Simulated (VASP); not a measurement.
# A VASP study of H2CO (PBEsol): structure first, properties next

What structure does H2CO take at this level, and what are its properties? The steps: relaxing cell and atoms (PBEsol), second relaxation, single point with fields (PBEsol), bands along the symmetry lines (PBEsol), density of states (PBEsol), volume scan with PBEsol, fit for PBEsol and response to an electric field (PBEsol). The start is a computed cell from the Materials Project.

Calculated with VASP 6.6.1; PBEsol; plane waves and PAW (H, C, O).

This is a report of a sequence of runs, with most program output left out.

### 1. Set-up

Before any relaxation, the start is as follows. The structure is trigonal, space group R3c (No. 161). Conventional cell: a = 9.518 Å, b = 9.518 Å, c = 8.403 Å, α = 90.00°, β = 90.00°, γ = 120.00°. Nearest to H lie 1 C at 1.09 Å. Nearest to H lie 1 C at 1.11 Å. Nearest to C lie 2 H at 1.09 to 1.11 Å and 2 O at 1.43 Å. Nearest to O lie 2 C at 1.43 Å. Farther neighbours and most contacts between anions are not listed.

### 2. Relaxing cell and atoms (PBEsol)

Properties are meant for the cell that this level of theory prefers, so cell and atoms are relaxed first (ISIF = 3) until forces and stress are small; EDIFFG sets the threshold. PBEsol restores the gradient expansion of exchange and is tuned for the cells of solids.

File INCAR:

```
SYSTEM = H2CO
PREC = Accurate
ENCUT = 520
EDIFF = 1E-06
NELM = 100
ISMEAR = 0
SIGMA = 0.05
LREAL = Auto
ALGO = Fast
GGA = PS
NBANDS = 60
LORBIT = 11
LWAVE = .FALSE.
LCHARG = .FALSE.
KPAR = 8
IBRION = 2
NSW = 60
ISIF = 3
EDIFFG = -0.01
```

File POSCAR:

```
H2CO
1.0
    4.7587870374      2.7474869771      2.8008484363
   -4.7587870374      2.7474869771      2.8008484363
    0.0000000000     -5.4949739542      2.8008484363
H C O
12 6 6
Direct
    0.7341910000      0.4494960000      0.2419840000
    0.4494960000      0.2419840000      0.7341910000
    0.2419840000      0.7341910000      0.4494960000
    0.2341910000      0.7419840000      0.9494960000
    0.7419840000      0.9494960000      0.2341910000
    0.9494960000      0.2341910000      0.7419840000
    0.8061790000      0.6425020000      0.5225150000
    0.6425020000      0.5225150000      0.8061790000
    0.1425020000      0.3061790000      0.0225150000
    0.3061790000      0.0225150000      0.1425020000
    0.0225150000      0.1425020000      0.3061790000
    0.5225150000      0.8061790000      0.6425020000
    0.0105620000      0.1729100000      0.8922190000
    0.5105620000      0.3922190000      0.6729100000
    0.3922190000      0.6729100000      0.5105620000
    0.1729100000      0.8922190000      0.0105620000
    0.8922190000      0.0105620000      0.1729100000
    0.6729100000      0.5105620000      0.3922190000
    0.4843110000      0.6039870000      0.3201450000
    0.6039870000      0.3201450000      0.4843110000
    0.3201450000      0.4843110000      0.6039870000
    0.9843110000      0.8201450000      0.1039870000
    0.8201450000      0.1039870000      0.9843110000
    0.1039870000      0.9843110000      0.8201450000
```

File KPOINTS:

```
Automatic mesh
0
Gamma
4 4 4
0 0 0
```

Potentials, in the order of the species: H, C and O (PBE family, release 64).

Launch:

```
$ mpirun -np 8 vasp_std
```

Elapsed: 14 min, on 8 MPI ranks of Intel Xeon Platinum 8259CL at 2.50GHz (Skylake/Cascade Lake), shared host; peak memory 3.7 GiB; 1.9 h of CPU time.

The gap is read on the k-mesh alone, so it is an upper bound where the band edges lie off the mesh. The bonds form molecules, held to each other by dispersion, which PBEsol lacks, so the spacing between them is unreliable. The PAW data sets were made with PBE, which is usual practice but a small mismatch for other functionals. The run keeps the 6 symmetry operations of its start, so it cannot find a distortion of lower symmetry.

Step by step (22 of 45):

| step | energy less that of the first step (eV) | largest force (eV/Å) | pressure (GPa) | volume (Å³) |
| --- | --- | --- | --- | --- |
| 1 | 0.0000 | 0.5183 | -1.26 | 219.72 |
| 3 | -0.0247 | 0.0863 | -0.55 | 218.97 |
| 5 | -0.0270 | 0.0719 | -0.12 | 218.39 |
| 7 | -0.0288 | 0.1179 | -0.09 | 217.74 |
| 9 | -0.0324 | 0.0517 | -0.31 | 216.56 |
| 11 | -0.0327 | 0.0751 | -0.37 | 216.14 |
| 14 | -0.0378 | 0.1229 | 0.06 | 211.14 |
| 16 | -0.0409 | 0.0721 | -0.03 | 211.77 |
| 18 | -0.0422 | 0.1731 | 0.03 | 210.55 |
| 20 | -0.0457 | 0.0928 | -0.01 | 209.32 |
| 22 | -0.0469 | 0.0669 | -0.04 | 207.99 |
| 24 | -0.0473 | 0.0268 | -0.06 | 207.79 |
| 26 | -0.0477 | 0.0233 | -0.08 | 207.57 |
| 28 | -0.0480 | 0.0607 | -0.13 | 207.19 |
| 30 | -0.0486 | 0.0578 | -0.07 | 206.80 |
| 32 | -0.0492 | 0.1131 | 0.15 | 205.22 |
| 35 | -0.0506 | 0.0478 | 0.14 | 204.98 |
| 37 | -0.0509 | 0.0638 | 0.19 | 204.43 |
| 39 | -0.0514 | 0.0305 | 0.06 | 204.15 |
| 41 | -0.0515 | 0.0160 | -0.01 | 204.10 |
| 43 | -0.0516 | 0.0122 | -0.04 | 204.05 |
| 45 | -0.0517 | 0.0084 | -0.01 | 203.93 |

| conventional cell, symmetrised | before | after | change |
| --- | --- | --- | --- |
| a (Å) | 9.518 | 9.335 | -1.9 % |
| b (Å) | 9.518 | 9.335 | -1.9 % |
| c (Å) | 8.403 | 8.107 | -3.5 % |
| volume (Å³/atom) | 9.16 | 8.50 | -7.2 % |

The atoms that moved most (Å, as changes of fractional coordinates times the final cell):

| atom | dx | dy | dz | length |
| --- | --- | --- | --- | --- |
| H4 | 0.043 | 0.012 | -0.011 | 0.046 |
| H3 | -0.043 | 0.012 | -0.011 | 0.046 |
| H6 | -0.032 | 0.031 | -0.011 | 0.046 |
| H1 | 0.032 | 0.031 | -0.011 | 0.046 |
| H5 | -0.011 | -0.043 | -0.011 | 0.046 |
| H2 | 0.011 | -0.043 | -0.011 | 0.046 |
| H7 | 0.004 | -0.001 | 0.040 | 0.040 |
| H9 | -0.004 | -0.001 | 0.040 | 0.040 |

Final coordinates:

```cif
data_structure
_symmetry_space_group_name_H-M 'P 1'
_symmetry_Int_Tables_number 1
_cell_length_a 6.0289
_cell_length_b 6.0289
_cell_length_c 6.0289
_cell_angle_alpha 101.456
_cell_angle_beta 101.456
_cell_angle_gamma 101.456
_cell_volume 203.93
loop_
_atom_site_label
_atom_site_type_symbol
_atom_site_fract_x
_atom_site_fract_y
_atom_site_fract_z
_atom_site_occupancy
H1 H 0.73820 0.44663 0.23686 1
H2 H 0.44663 0.23686 0.73820 1
H3 H 0.23686 0.73820 0.44663 1
H4 H 0.23820 0.73686 0.94663 1
H5 H 0.73686 0.94663 0.23820 1
H6 H 0.94663 0.23820 0.73686 1
H7 H 0.81145 0.64687 0.52751 1
H8 H 0.64687 0.52751 0.81145 1
H9 H 0.14687 0.31145 0.02751 1
H10 H 0.31145 0.02751 0.14687 1
H11 H 0.02751 0.14687 0.31145 1
H12 H 0.52751 0.81145 0.64687 1
C13 C 0.00912 0.17420 0.89041 1
C14 C 0.50912 0.39041 0.67420 1
C15 C 0.39041 0.67420 0.50912 1
C16 C 0.17420 0.89041 0.00912 1
C17 C 0.89041 0.00912 0.17420 1
C18 C 0.67420 0.50912 0.39041 1
O19 O 0.48220 0.60238 0.31518 1
O20 O 0.60238 0.31518 0.48220 1
O21 O 0.31518 0.48220 0.60238 1
O22 O 0.98220 0.81518 0.10238 1
O23 O 0.81518 0.10238 0.98220 1
O24 O 0.10238 0.98220 0.81518 1
```

This step gave:

| Item | Value |
| --- | --- |
| electrons | 72 |
| bands | 60 |
| irreducible k-points | 13 |
| symmetry operations | 6 |
| free energy (TOTEN) | -140.4314 eV |
| Fermi energy | -0.5568 eV |
| pressure | -0.008664 GPa |
| metallic | no |
| valence top at k | 0, 0, 0 |
| conduction bottom at k | 0.5, 0.25, 0.25 |
| least direct gap at k | 0.5, 0.25, 0.25 |
| SCF cycles over all ionic steps | 276 |
| gap on the k-mesh | 6.079 eV |
| least direct gap on the k-mesh | 6.103 eV |

It ends with a largest force of 0.008 eV/Å and a pressure of -0.01 GPa.

### 3. Second relaxation

A relaxation keeps the plane waves of the cell it began with, so it is repeated from the new cell, on a basis made for it.

INCAR is that of step 2.

File POSCAR:

```
H2CO
1.0
    4.6672824672      2.6946567889      2.7024169027
   -4.6672824672      2.6946567889      2.7024169027
    0.0000000000     -5.3893135778      2.7024169027
H C O
12 6 6
Direct
    0.7381962262      0.4466305313      0.2368557559
    0.4466305313      0.2368557559      0.7381962262
    0.2368557559      0.7381962262      0.4466305313
    0.2381962262      0.7368557559      0.9466305313
    0.7368557559      0.9466305313      0.2381962262
    0.9466305313      0.2381962262      0.7368557559
    0.8114526817      0.6468711403      0.5275113833
    0.6468711403      0.5275113833      0.8114526817
    0.1468711403      0.3114526817      0.0275113833
    0.3114526817      0.0275113833      0.1468711403
    0.0275113833      0.1468711403      0.3114526817
    0.5275113833      0.8114526817      0.6468711403
    0.0091184385      0.1741950921      0.8904130547
    0.5091184385      0.3904130547      0.6741950921
    0.3904130547      0.6741950921      0.5091184385
    0.1741950921      0.8904130547      0.0091184385
    0.8904130547      0.0091184385      0.1741950921
    0.6741950921      0.5091184385      0.3904130547
    0.4822027244      0.6023781153      0.3151758562
    0.6023781153      0.3151758562      0.4822027244
    0.3151758562      0.4822027244      0.6023781153
    0.9822027244      0.8151758562      0.1023781153
    0.8151758562      0.1023781153      0.9822027244
    0.1023781153      0.9822027244      0.8151758562
```

KPOINTS is that of step 2.

Launch:

```
$ mpirun -np 8 vasp_std
```

Run time: 43 s. Hardware: 8 MPI ranks; peak memory 3 GiB; 5.5 min of CPU time.

Little changed from the start: no atom moved by 0.005 Å and no cell edge by 0.1 %.

Numbers from this step:

```yaml
free_energy_toten: -140.4038 eV
fermi_energy: -0.5355 eV
pressure: 0.003999 GPa
scf_cycles_over_all_ionic_steps: 15
```

It ends with a largest force of 0.008 eV/Å and a pressure of 0.00 GPa. The volume moved by under 0.01 %: the run met its threshold at the first step.

### 4. Single point with fields (PBEsol)

A single point on the relaxed cell gives a clean self-consistent state, with density, ELF and potential written out.

Changes to INCAR since step 3:

```diff
@@ -13,7 +13,5 @@
 LWAVE = .FALSE.
-LCHARG = .FALSE.
-KPAR = 8
-IBRION = 2
-NSW = 60
-ISIF = 3
-EDIFFG = -0.01
+LCHARG = .TRUE.
+ISIF = 2
+LELF = .TRUE.
+LVHAR = .TRUE.
```

POSCAR is that of step 3.

KPOINTS is that of step 3.

Launch:

```
$ mpirun -np 8 vasp_std
```

It took 41 s on 8 MPI ranks; peak memory 1.4 GiB; 5.3 min of CPU time.

This step gave:

```yaml
scf_cycles: 15
bands: 64
fermi_energy: -0.473 eV
pressure: 7.24e-4 GPa
```

Valence electrons inside each PAW sphere by angular momentum. Sphere charges, by row:

| atom | s (e) | p (e) | d (e) | tot (e) |
| --- | --- | --- | --- | --- |
| H1 | 0.641 | 0.045 | 0 | 0.686 |
| H2 | 0.641 | 0.045 | 0 | 0.686 |
| H3 | 0.641 | 0.045 | 0 | 0.686 |
| H4 | 0.641 | 0.045 | 0 | 0.686 |
| H5 | 0.641 | 0.045 | 0 | 0.686 |
| H6 | 0.641 | 0.045 | 0 | 0.686 |
| H7 | 0.634 | 0.043 | 0 | 0.677 |
| H8 | 0.634 | 0.043 | 0 | 0.677 |
| H9 | 0.634 | 0.043 | 0 | 0.677 |
| H10 | 0.634 | 0.043 | 0 | 0.677 |
| H11 | 0.634 | 0.043 | 0 | 0.677 |
| H12 | 0.634 | 0.043 | 0 | 0.677 |
| C13 | 0.832 | 1.677 | 0 | 2.509 |
| C14 | 0.832 | 1.677 | 0 | 2.509 |
| C15 | 0.832 | 1.677 | 0 | 2.509 |
| C16 | 0.832 | 1.677 | 0 | 2.509 |
| C17 | 0.832 | 1.677 | 0 | 2.509 |
| C18 | 0.832 | 1.677 | 0 | 2.509 |
| O19 | 1.559 | 3.559 | 0 | 5.118 |
| O20 | 1.559 | 3.559 | 0 | 5.118 |
| O21 | 1.559 | 3.559 | 0 | 5.118 |
| O22 | 1.559 | 3.559 | 0 | 5.118 |
| O23 | 1.559 | 3.559 | 0 | 5.118 |
| O24 | 1.559 | 3.559 | 0 | 5.118 |

Valence density in the ac plane at fractional y = 0.009, with atoms of H and C and O within 0.2 Å of it. It is the smooth field of the valence electrons, not physical close to the nuclei.

Values in e/Å³, 9 rows by 16 columns, each cell a mean:
```
0.6 1.5 2.0 1.2 0.4 0.1 0.0 0.0 0.0 0.0 0.2 0.8 1.9 1.7 0.7 0.4
2.1 5.2 5.5 2.0 0.4 0.1 0.0 0.0 0.0 0.0 0.1 0.2 0.4 0.3 0.3 0.5
0.7 1.4 1.1 0.4 0.1 0.0 0.0 0.0 0.0 0.0 0.0 0.0 0.0 0.0 0.1 0.2
0.1 0.1 0.1 0.0 0.0 0.0 0.0 0.0 0.0 0.0 0.0 0.0 0.0 0.0 0.0 0.0
0.0 0.0 0.0 0.0 0.0 0.0 0.0 0.0 0.0 0.0 0.0 0.0 0.0 0.0 0.0 0.0
0.1 0.1 0.0 0.0 0.0 0.0 0.0 0.0 0.0 0.0 0.0 0.1 0.1 0.2 0.2 0.2
0.6 0.2 0.1 0.1 0.2 0.2 0.1 0.0 0.0 0.0 0.1 0.4 1.0 1.2 1.2 1.1
0.6 0.3 0.3 0.6 1.2 1.2 0.4 0.1 0.0 0.0 0.1 0.3 0.9 1.6 1.5 1.3
0.2 0.3 0.6 1.0 1.0 0.5 0.2 0.0 0.0 0.0 0.1 0.4 1.1 1.6 1.1 0.5
```
Columns run along a (6.0 Å), rows up along c (6.0 Å). Atoms in or near the plane, at fractional coordinates: H at (0.31, 0.15), C at (0.89, 0.17), O at (0.10, 0.82).

ELF in the ac plane at fractional y = 0.009, with atoms of H and C and O within 0.2 Å of it. It is the smooth field of the valence electrons, not physical close to the nuclei.

Values in units of 1e-1, 9 rows by 16 columns, each cell a mean:
```
 3.4  5.4  6.5  6.4  3.8  1.4  0.4  0.1  0.2  2.1  6.3  8.5  8.7  7.9  4.6  1.7
 7.5  5.8  6.9  8.6  6.9  2.3  0.2  0.1  0.1  0.8  3.2  5.6  5.6  3.4  1.7  4.0
 5.7  7.4  8.1  7.2  3.5  0.5  0.1  0.1  0.2  0.3  0.3  0.3  0.3  0.4  0.8  2.5
 1.2  2.2  2.3  1.1  0.2  0.1  0.1  0.1  0.2  0.2  0.1  0.0  0.0  0.1  0.2  0.3
 0.3  0.2  0.1  0.0  0.0  0.0  0.0  0.0  0.0  0.1  0.0  0.1  0.3  0.3  0.2  0.2
 3.5  1.8  0.4  0.1  0.1  0.3  0.2  0.1  0.1  0.1  0.9  4.2  6.8  6.0  3.8  3.6
 5.7  2.2  0.5  1.3  5.2  7.2  5.6  1.8  0.2  0.7  6.0  9.6  9.8  8.9  5.6  6.0
 4.1  1.4  2.3  7.5  9.8 10.0  9.6  5.2  0.3  0.6  3.8  6.1  7.1  5.4  1.7  4.2
 1.0  1.6  4.4  7.0  8.0  7.6  5.6  1.8  0.1  0.3  1.4  3.5  5.9  7.3  5.8  2.6
```
Columns run along a (6.0 Å), rows up along c (6.0 Å). Atoms in or near the plane, at fractional coordinates: H at (0.31, 0.15), C at (0.89, 0.17), O at (0.10, 0.82).

Electrostatic potential energy in the ac plane at fractional y = 0.009, with atoms of H and C and O within 0.2 Å of it. With pseudopotentials it is smooth inside the atoms' cores, unlike the true potential.

Ten even steps from '0' (-41 eV) to '9' (6 eV), each cell a mean:
```
87778999999973588
73148999999987788
40039999999999988
40059999999999998
85699999999999999
99999999999999999
99999999999999999
99999999999999999
99999999999999999
99999999999999999
99999999999999999
89999999999988877
79999899999876302
68997679999985140
78886479999985011
88766689999987436
88767899999985578
```
Columns run along a (6.0 Å; values clipped at the 3rd and 97th percentile), rows up along c (6.0 Å). Atoms in or near the plane, at fractional coordinates: H at (0.31, 0.15), C at (0.89, 0.17), O at (0.10, 0.82).

In this run the pressure is 0.00 GPa, small enough to go on.

### 5. Bands along the symmetry lines (PBEsol)

The mesh alone shows little of the dispersion and can miss band extrema, so KPOINTS_OPT adds a path through the symmetry points after the self-consistent cycle.

File INCAR:

```
SYSTEM = H2CO
PREC = Accurate
ENCUT = 520
EDIFF = 1E-06
NELM = 100
ISMEAR = 0
SIGMA = 0.05
LREAL = Auto
ALGO = Fast
GGA = PS
NBANDS = 88
LORBIT = 11
LWAVE = .FALSE.
LCHARG = .FALSE.
KPAR = 8
```

POSCAR is that of step 4.

KPOINTS is that of step 4.

File KPOINTS_OPT:

```
Line mode
12
Line-mode
Reciprocal
  0.00000000   0.00000000   0.00000000 GAMMA
  0.41714733  -0.58285267   0.41714733 P

  0.41714733  -0.58285267   0.41714733 P
  0.50000000  -0.50000000   0.50000000 Z

  0.50000000  -0.50000000   0.50000000 Z
  0.33429465   0.33429465   0.33429465 Q

  0.33429465   0.33429465   0.33429465 Q
  0.00000000   0.00000000   0.00000000 GAMMA

  0.00000000   0.00000000   0.00000000 GAMMA
  0.50000000  -0.50000000   0.00000000 F

  0.50000000  -0.50000000   0.00000000 F
  0.58285267  -0.41714733  -0.41714733 P1

  0.58285267  -0.41714733  -0.41714733 P1
  0.66570535  -0.33429465  -0.33429465 Q1

  0.66570535  -0.33429465  -0.33429465 Q1
  0.50000000   0.00000000   0.00000000 L

  0.50000000   0.00000000   0.00000000 L
  0.50000000  -0.50000000   0.50000000 Z
```

Launch:

```
$ mpirun -np 8 vasp_std
```

Run time: 4.6 min. Hardware: 8 MPI ranks; peak memory 4.5 GiB.

This step gave:

```
SCF cycles                        : 14
bands                             : 88
Fermi energy                      : -0.5215 eV
pressure                          : -0.001632 GPa
least gap on mesh and path        : 6.079 eV
least direct gap on mesh and path : 6.103 eV
```

Electronic bands along the path, in eV, zero at the valence-band top; v1 is the highest filled band, c1 the lowest empty one:

| point | v4 | v3 | v2 | v1 | c1 | c2 | c3 | c4 |
| --- | --- | --- | --- | --- | --- | --- | --- | --- |
| Γ | -1.17 | -0.84 | -0.84 | 0.00 | 6.31 | 6.67 | 6.67 | 7.08 |
| 0.55 of the way | -1.05 | -0.93 | -0.86 | -0.08 | 6.12 | 6.38 | 6.69 | 7.03 |
| P | -1.10 | -0.93 | -0.93 | -0.27 | 6.45 | 6.45 | 6.45 | 7.07 |
| 0.45 of the way | -1.08 | -0.98 | -0.98 | -0.50 | 6.60 | 6.64 | 6.64 | 6.97 |
| Z | -1.03 | -1.03 | -0.81 | -0.81 | 6.80 | 6.80 | 6.90 | 6.90 |
| 0.55 of the way | -0.97 | -0.94 | -0.90 | -0.19 | 6.26 | 6.40 | 6.58 | 6.82 |
| Q | -1.09 | -0.87 | -0.87 | -0.03 | 6.21 | 6.21 | 6.21 | 7.24 |
| 0.55 of the way | -0.94 | -0.94 | -0.84 | -0.70 | 6.24 | 6.47 | 6.47 | 7.43 |
| Γ | -1.17 | -0.84 | -0.84 | 0.00 | 6.31 | 6.67 | 6.67 | 7.08 |
| 0.55 of the way | -1.08 | -0.91 | -0.85 | 0.00 | 6.21 | 6.33 | 6.52 | 7.12 |
| F | -0.98 | -0.88 | -0.88 | -0.01 | 6.27 | 6.31 | 6.59 | 6.71 |
| 0.45 of the way | -1.01 | -0.90 | -0.88 | -0.08 | 6.26 | 6.33 | 6.49 | 6.90 |
| P1 | -1.10 | -0.93 | -0.93 | -0.27 | 6.45 | 6.45 | 6.45 | 7.07 |
| 0.55 of the way | -1.10 | -0.89 | -0.89 | -0.09 | 6.29 | 6.29 | 6.30 | 7.17 |
| Q1 | -1.09 | -0.87 | -0.87 | -0.03 | 6.21 | 6.21 | 6.21 | 7.24 |
| 0.45 of the way | -1.02 | -0.93 | -0.90 | -0.19 | 6.12 | 6.28 | 6.33 | 7.26 |
| L | -1.00 | -1.00 | -0.76 | -0.76 | 6.45 | 6.45 | 6.57 | 6.57 |
| 0.45 of the way | -0.97 | -0.97 | -0.75 | -0.75 | 6.45 | 6.45 | 6.84 | 6.84 |
| Z | -1.03 | -1.03 | -0.81 | -0.81 | 6.80 | 6.80 | 6.90 | 6.90 |

Of the projections kept (H, C, O), the largest for each band there; the rest of the weight can lie on other orbitals:

| point | v4 | v3 | v2 | v1 | c1 | c2 | c3 | c4 |
| --- | --- | --- | --- | --- | --- | --- | --- | --- |
| Γ | O 0.89 | O 0.89 | O 0.89 | O 0.69 | C 0.62 | C 0.56 | C 0.56 | C 0.50 |
| P | O 0.93 | O 0.87 | O 0.87 | O 0.68 | C 0.42 | C 0.56 | C 0.55 | O 0.42 |
| Z | O 0.91 | O 0.91 | O 0.68 | O 0.68 | O 0.45 | O 0.45 | C 0.55 | C 0.55 |
| Q | O 0.92 | O 0.85 | O 0.85 | O 0.69 | C 0.55 | C 0.55 | C 0.50 | C 0.44 |
| Γ | O 0.89 | O 0.89 | O 0.89 | O 0.69 | C 0.62 | C 0.56 | C 0.56 | C 0.50 |
| F | O 0.90 | O 0.82 | O 0.90 | O 0.69 | C 0.50 | C 0.55 | C 0.50 | C 0.52 |

The path finds the gap of the mesh within 0.02 eV, so the mesh comes close to both band edges.

### 6. Density of states (PBEsol)

A density of states needs more k-points than a total energy; ISMEAR = -5 takes tetrahedra, and LORBIT projects the states on the PAW spheres. The mesh is finer than in the run before.

Changes to INCAR since step 5:

```diff
@@ -5,3 +5,3 @@
 NELM = 100
-ISMEAR = 0
+ISMEAR = -5
 SIGMA = 0.05
@@ -15 +15,2 @@
 KPAR = 8
+NEDOS = 2001
```

POSCAR is that of step 5.

File KPOINTS:

```
Automatic mesh
0
Gamma
6 6 6
0 0 0
```

Launch:

```
$ mpirun -np 8 vasp_std
```

Run time: 1.9 min. Hardware: 8 MPI ranks; peak memory 4.4 GiB.

This step gave:

- irreducible k-points: 32
- Fermi energy: -0.7672 eV
- pressure: -0.001585 GPa
- conduction bottom at k: 0.5, 0.1667, 0.1667
- least direct gap at k: -0.3333, 0.1667, 0.1667
- gap on the k-mesh: 6.094 eV
- least direct gap on the k-mesh: 6.128 eV

The density of states has structure finer than the step of the table below, so its rows give means over 1 eV, whole bins alone (the curve runs from -12.0 to 8.10 eV). Peaks (eV: height): total -11.9: 41.6, -7.3: 24.0, -6.1: 20.2, -0.9: 26.8; O p -11.9: 9.91, -7.3: 10.1, -2.2: 5.79, -0.9: 17.4; C p -7.3: 6.44, -6.1: 5.02, -5.9: 4.60, -4.3: 4.59; H s -11.9: 4.24, -6.1: 3.53, -5.9: 3.05, -4.3: 2.94; O s -11.9: 2.26, -9.2: 0.800, -8.7: 1.08, -5.1: 1.05.

States under -12.0 eV and over 8.1 eV are left out. Table of density of states by energy, zero at the valence-band top; means over each step; values in states/eV/cell:

| energy (eV) | total | O p | C p | H s | O s | C s | H p |
| --- | --- | --- | --- | --- | --- | --- | --- |
| -10 | 0 | 0 | 0 | 0 | 0 | 0 | 0 |
| -9 | 4.00 | 0.326 | 0.489 | 0.786 | 0.428 | 0.616 | 0.0582 |
| -8 | 1.41 | 0.413 | 0.346 | 0.150 | 0.0236 | 0.0129 | 0.0126 |
| -7 | 6.59 | 2.51 | 1.75 | 0.490 | 0.0400 | 0.0648 | 0.0504 |
| -6 | 8.00 | 1.76 | 2.06 | 1.41 | 0.122 | 0.174 | 0.106 |
| -5 | 7.71 | 2.45 | 1.27 | 0.987 | 0.422 | 0.242 | 0.0573 |
| -4 | 4.29 | 1.28 | 1.07 | 0.690 | 0.0713 | 0.0102 | 0.0435 |
| -3 | 0.318 | 0.113 | 0.0570 | 0.0534 | 0.00811 | 3.5e-4 | 0.00191 |
| -2 | 7.99 | 3.01 | 1.45 | 1.29 | 0.232 | 0.0109 | 0.0567 |
| -1 | 10.1 | 6.34 | 0.360 | 0.649 | 0.0151 | 0.0465 | 0.0332 |
| 0 | 1.56 | 0.799 | 0.114 | 0.243 | 0.00487 | 0.00235 | 0.00720 |
| 1 | 0 | 0 | 0 | 0 | 0 | 0 | 0 |
| 2 | 0 | 0 | 0 | 0 | 0 | 0 | 0 |
| 3 | 0 | 0 | 0 | 0 | 0 | 0 | 0 |
| 4 | 0 | 0 | 0 | 0 | 0 | 0 | 0 |
| 5 | 0 | 0 | 0 | 0 | 0 | 0 | 0 |
| 6 | 4.00 | 0.148 | 0.505 | 0.0390 | 0.232 | 0.154 | 0.140 |
| 7 | 5.07 | 0.291 | 0.672 | 0.0424 | 0.286 | 0.172 | 0.178 |

The gap on this mesh is 6.09 eV. In the top eV of the valence band the largest shares in the PAW spheres are O p 61 % and H s 8 %. The rest lies in smaller channels or between the spheres.

[end of part 1 of 2]

[Lines on the potential files, build, host, timing and source positions are cut from VASP's logs without a mark.]

[Logs are printed without paths, hosts, clocks, repeated set-up lines and the standing remarks that a program may print on its own settings, such as how far it seeks lower states.]

[Hosts, paths, dates, database ids (printed as entryN), source tags and the programs' standing remarks are cut or masked in the printed files.]

[A measured line is paired with the nearest computed mode of its activity, which favours agreement.]

[In band tables of VASP the shares of atoms and orbitals are scaled to a sum of 1 inside the atoms' spheres.]
